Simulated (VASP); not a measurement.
Method: PBE GGA, VASP's PBE PAW potentials (set 64) (plane waves; VASP).

VASP input:

POSCAR:
```
TiSe2
1
    3.5433350000     0.0000000000     0.0000000000
   -1.7716680000     3.0686190000     0.0000000000
    0.0000000000     0.0000000000    16.9400230000
Ti Se
1 2
Direct
  0.0000000000   0.0000000000   0.5000000000
  0.3333330000   0.6666670000   0.5867770000
  0.6666670000   0.3333330000   0.4132230000
```

File KPOINTS:
```
Automatic mesh
0
Gamma
6 6 1
0 0 0
```

INCAR:
```
ISIF = 2
LWAVE = .False.
LASPH = .True.
NELM = 100   # most electronic steps
LMAXMIX = 4   # l cut-off of mixed one-centre charges
SIGMA = 0.136   # width (eV)
ISMEAR = 0   # Gaussian
SYSTEM = TiSe2
LREAL = .False.
PREC = Accurate
LCHARG = .False.
ALGO = Normal   # blocked Davidson
ENCUT = 240   # plane-wave cut-off (eV)
GGA = PE
EDIFF = 1E-6
```

POTCAR, in this order: Ti_sv Se (PBE.64 set). Program: vasp_std.

The run wrote:

OUTCAR:
```
 ion  position               nearest neighbor table
   1  0.000  0.000  0.500-   2 2.52   3 2.52   3 2.52   2 2.52   3 2.52   2 2.52
   2  0.333  0.667  0.587-   1 2.52   1 2.52   1 2.52
   3  0.667  0.333  0.413-   1 2.52   1 2.52   1 2.52
  LATTYP: Found a hexagonal cell.
 ALAT       =     3.5433350000
 C/A-ratio  =     4.7808132734
 Subroutine PRICEL returns:
 Original cell was already a primitive cell.
 Subroutine GETGRP returns: Found 12 space group operations
The static configuration has the point symmetry D_3d.
The dynamic configuration has the point symmetry D_3d.
 Subroutine INISYM returns: Found 12 space group operations
 Subroutine IBZKPT returns following result:
 Found      7 irreducible k-points:

 Following reciprocal coordinates:
            Coordinates               Weight
  0.000000  0.000000  0.000000      1.000000
  0.166667  0.000000  0.000000      6.000000
  0.333333  0.000000  0.000000      6.000000
  0.500000  0.000000  0.000000      3.000000
  0.166667  0.166667  0.000000      6.000000
  0.333333  0.166667  0.000000     12.000000
  0.333333  0.333333  0.000000      2.000000
...
```

File OSZICAR:
```
       N       E                     dE             d eps       ncg     rms          rms(c)
DAV:   1     0.117022663907E+03    0.11702E+03   -0.86702E+03   280   0.714E+02
DAV:   2    -0.571733352409E+01   -0.12274E+03   -0.12236E+03   328   0.229E+02
DAV:   3    -0.206615724366E+02   -0.14944E+02   -0.14637E+02   416   0.683E+01
DAV:   4    -0.211840033349E+02   -0.52243E+00   -0.52232E+00   312   0.123E+01
DAV:   5    -0.212062420827E+02   -0.22239E-01   -0.22238E-01   368   0.183E+00    0.130E+01
DAV:   6    -0.194322829501E+02    0.17740E+01   -0.40639E+01   304   0.461E+01    0.108E+01
DAV:   7    -0.185953214134E+02    0.83696E+00   -0.28701E+01   344   0.342E+01    0.576E+00
DAV:   8    -0.181473939605E+02    0.44793E+00   -0.53036E+00   272   0.165E+01    0.190E+00
DAV:   9    -0.181046609323E+02    0.42733E-01   -0.26391E-01   296   0.398E+00    0.689E-01
DAV:  10    -0.181008146468E+02    0.38463E-02   -0.44671E-02   296   0.134E+00    0.169E-01
DAV:  11    -0.181008275394E+02   -0.12893E-04   -0.41585E-03   304   0.459E-01    0.122E-01
DAV:  12    -0.181003871940E+02    0.44035E-03   -0.19188E-03   304   0.275E-01    0.280E-02
DAV:  13    -0.181002880522E+02    0.99142E-04   -0.24500E-04   288   0.672E-02    0.148E-02
DAV:  14    -0.181002901010E+02   -0.20488E-05   -0.27410E-04   232   0.586E-02    0.198E-02
DAV:  15    -0.181003515901E+02   -0.61489E-04   -0.47418E-05   288   0.417E-02    0.115E-02
DAV:  16    -0.181004165296E+02   -0.64939E-04   -0.25910E-05   320   0.286E-02    0.847E-03
DAV:  17    -0.181004779187E+02   -0.61389E-04   -0.17871E-05   288   0.244E-02    0.476E-03
DAV:  18    -0.181005259385E+02   -0.48020E-04   -0.43828E-06   232   0.778E-03    0.231E-03
DAV:  19    -0.181005487539E+02   -0.22815E-04   -0.19949E-06   216   0.652E-03    0.117E-03
DAV:  20    -0.181005573478E+02   -0.85939E-05   -0.93932E-07   192   0.275E-03    0.549E-04
DAV:  21    -0.181005578669E+02   -0.51906E-06   -0.50240E-08   136   0.120E-03
   1 F= -.18100558E+02 E0= -.18094777E+02  d E =-.115620E-01
```

OUTCAR:
```
------------------------ aborting loop because EDIFF is reached ----------------------------------------
  FORCE on cell =-STRESS in cart. coord.  units (eV):
  Direction    XX          YY          ZZ          XY          YZ          ZX
  --------------------------------------------------------------------------------------
  Total        0.3498112      0.3498114      1.7904298     -0.0000001     -0.0000000     -0.0000000
  in kB        3.0428115      3.0428133     15.5739472     -0.0000005     -0.0000000     -0.0000000
  external PRESSURE =       7.2198573 kB  Pullay stress =       0.0000000 kB
  volume of cell :      184.19
      direct lattice vectors                 reciprocal lattice vectors
     3.543335000  0.000000000  0.000000000     0.282219999  0.162939792  0.000000000
    -1.771668000  3.068619000  0.000000000     0.000000000  0.325879492  0.000000000
     0.000000000  0.000000000 16.940023000     0.000000000  0.000000000  0.059031797
  FREE ENERGIE OF THE ION-ELECTRON SYSTEM (eV)
  ---------------------------------------------------
  free  energy   TOTEN  =       -18.1005578669 eV

  energy  without entropy=      -18.0889958352  energy(sigma->0) =      -18.09477685
```
(Selected blocks of OUTCAR.)

File OUTCAR:
```
 val. band max:       -2.4644100978   @ k =   0.1667   0.0000   0.0000

 cond. band min:      -1.7252015229   @ k =   0.5000   0.0000   0.0000


 Fermi energy:        -1.7278083965

 k-point     1 :       0.0000    0.0000    0.0000
  band No.  band energies     occupation
      1     -59.4154      2.00000
      2     -35.6694      2.00000
      3     -35.6444      2.00000
      4     -35.6444      2.00000
      5     -15.5827      2.00000
      6     -14.4761      2.00000
      7      -6.3142      2.00000
      8      -4.3087      2.00000
      9      -4.3087      2.00000
     10      -3.0437      2.00000
     11      -1.4135      0.00108
     12      -1.4135      0.00108
     13      -1.3925      0.00049
     14      -1.3925      0.00049
     15      -0.8060      0.00000
     16       1.9498      0.00000

 k-point     2 :       0.1667    0.0000    0.0000
  band No.  band energies     occupation
      1     -59.4136      2.00000
      2     -35.6676      2.00000
      3     -35.6642      2.00000
      4     -35.6495      2.00000
      5     -15.2966      2.00000
      6     -14.3700      2.00000
      7      -5.9718      2.00000
      8      -5.0806      2.00000
      9      -4.2229      2.00000
     10      -3.4557      2.00000
     11      -2.5585      2.00000
     12      -2.4644      2.00000
     13      -1.2795      0.00000
     14      -0.5001      0.00000
     15      -0.3220      0.00000
     16       0.9631      0.00000

 k-point     3 :       0.3333    0.0000    0.0000
  band No.  band energies     occupation
      1     -59.4097      2.00000
      2     -35.7129      2.00000
      3     -35.6598      2.00000
      4     -35.6544      2.00000
      5     -14.6198      2.00000
      6     -14.1493      2.00000
      7      -6.1290      2.00000
      8      -5.6089      2.00000
      9      -4.9045      2.00000
     10      -4.1960      2.00000
     11      -3.0877      2.00000
     12      -3.0074      2.00000
     13      -1.5980      0.17695
...
```

At this cut-off the stress carries a Pulay error, which pulls relaxed volumes low. The cell holds a wide vacuum, so values per volume refer to the whole cell.

The cell is a sheet with vacuum, built from a generated structure.
